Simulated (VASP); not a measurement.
OSZICAR of a VASP run on RuSi (B20):

File OSZICAR:
```
       N       E                     dE             d eps       ncg     rms          rms(c)
DAV:   1     0.689556583702E+03    0.68956E+03   -0.25395E+04 19624   0.480E+02
DAV:   2    -0.120068901468E+03   -0.80963E+03   -0.73826E+03 21821   0.204E+02
DAV:   3    -0.164283150908E+03   -0.44214E+02   -0.43015E+02 22620   0.529E+01
DAV:   4    -0.164535687187E+03   -0.25254E+00   -0.25236E+00 22248   0.398E+00
DAV:   5    -0.164536521389E+03   -0.83420E-03   -0.83418E-03 22288   0.235E-01    0.392E+01
DAV:   6    -0.144570645260E+03    0.19966E+02   -0.10052E+01 20950   0.139E+01    0.796E+00
DAV:   7    -0.141509447251E+03    0.30612E+01   -0.15286E+00 20943   0.467E+00    0.694E+00
DAV:   8    -0.141966174729E+03   -0.45673E+00   -0.17626E-01 21199   0.141E+00    0.264E+00
DAV:   9    -0.142019521649E+03   -0.53347E-01   -0.62357E-02 20942   0.789E-01    0.540E-01
DAV:  10    -0.142028107275E+03   -0.85856E-02   -0.11356E-02 21008   0.288E-01    0.223E-01
DAV:  11    -0.142030092506E+03   -0.19852E-02   -0.28833E-03 21982   0.144E-01    0.116E-01
DAV:  12    -0.142030452931E+03   -0.36042E-03   -0.63291E-04 20976   0.692E-02    0.551E-02
DAV:  13    -0.142030570222E+03   -0.11729E-03   -0.23635E-04 21159   0.433E-02    0.150E-02
DAV:  14    -0.142030590272E+03   -0.20050E-04   -0.64354E-05 21264   0.242E-02    0.108E-02
DAV:  15    -0.142030586896E+03    0.33758E-05   -0.21551E-05 20976   0.144E-02    0.488E-03
DAV:  16    -0.142030594050E+03   -0.71534E-05   -0.80021E-06 21008   0.844E-03    0.197E-03
DAV:  17    -0.142030594588E+03   -0.53786E-06   -0.25575E-07 22128   0.140E-03    0.116E-03
DAV:  18    -0.142030594552E+03    0.35752E-07   -0.44323E-08 16472   0.595E-04
   1 F= -.14203059E+03 E0= -.14203059E+03  d E =-.466706E-23
 imaginary and real dielectric function
```

### Question
Which electronic solver shows in the log?

### Answer
It is blocked Davidson (ALGO = Normal, or the opening steps of other solvers). The INCAR had ALGO = Normal.

### Question
Can the final energy be trusted as converged?

### Answer
The run converged. It stopped with EDIFF = 1E-7, NELM = 100 (r2SCAN meta-GGA, plane waves, VASP's PBE PAW potentials (set 64)). The dielectric response may not be converged in the k-mesh; for small gaps it tends to come out too large.

The compound is RuSi in the B20 structure. It was relaxed first.
